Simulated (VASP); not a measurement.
VASP runs on Au (space group Fm-3m) share one base input (PBE GGA, plane waves, VASP's PBE PAW potentials (set 64)) and change the settings named in each case.

File KPOINTS:
```
Automatic mesh
0
Gamma
18 18 18
0 0 0
```

### POSCAR
```
Au
4.184220
  0.0000000000   0.5000000000   0.5000000000
  0.5000000000   0.0000000000   0.5000000000
  0.5000000000   0.5000000000   0.0000000000
Au
1
direct
  0.0000000000   0.0000000000   0.0000000000
```

INCAR:
```
SYSTEM = Au
PREC = Accurate
ENCUT = 300
EDIFF = 1E-6
NELM = 100
ALGO = Normal
LREAL = .FALSE.
LASPH = .TRUE.
ISMEAR = -1
SIGMA = 0.1
GGA = PE
LMAXMIX = 6
LWAVE = .FALSE.
LCHARG = .FALSE.
ISIF = 2
```

POTCAR, in this order: Au (PBE.64 set). Program: vasp_std.

```tsv
change	E(σ→0) (eV/atom)	pressure (GPa)	−TS (eV)
base run	-3.2243	-3.34	-0.0091
GGA = PS	-3.8859	[?]	[?]
GGA_COMPAT = .FALSE., LNONCOLLINEAR = .TRUE., LSORBIT = .TRUE., MAGMOM = 0.0 0.0 0.0, program vasp_ncl	-3.5064	-4.36	-0.0095
KPOINTS 3×3×3 Γ-centred mesh	-3.5735	-8.39	-0.0447
```

Task: Complete the blanks.

Result: 
- GGA = PS, pressure (GPa): -11.17
- GGA = PS, −TS (eV): -0.0092

Energies of different potentials or functionals have different zeros.  Unless said otherwise, spin-orbit coupling is left out, though it shifts the bands of the heavy elements here. At 300 eV the pressure can carry a Pulay error.

Left out are runs that ran out of time, are held back, or changed the cell or the kind of run, fixed moments of cells without a moment, rows past the twelfth, gaps on odd meshes, pressures of charged cells and columns that move by less than the noise.

The structure comes from a computed database's Au entry; how it stands against other phases isn't given here. The cell was not relaxed at this level, its lattice was scaled by up to 2.5 %.
